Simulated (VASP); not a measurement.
Given:

```
YN
1.0
    0.00000     2.44000     2.44000
    2.44000     0.00000     2.44000
    2.44000     2.44000     0.00000
Y N
1 1
Direct
  0.98261   0.00227   0.01070
  0.51739   0.49773   0.48930
```

Method: PBE GGA, VASP's PBE PAW potentials (set 64) (plane waves; VASP). Numerical set-up: 400 eV cut-off, 7×7×7 Γ-centred mesh, Fermi-Dirac smearing of 0.050 eV, potentials Y_sv N.

Q: Predict the energy per atom (σ→0), largest force.

A: 
```yaml
energy per atom (σ→0): -9.110 eV/atom
largest_force: 0.185 eV/Å
```

Total energies compare only between runs with the same potentials, cut-off and functional.

The structure is a typed YN crystal. The cell was not relaxed at this level, atoms are displaced from their ideal sites.
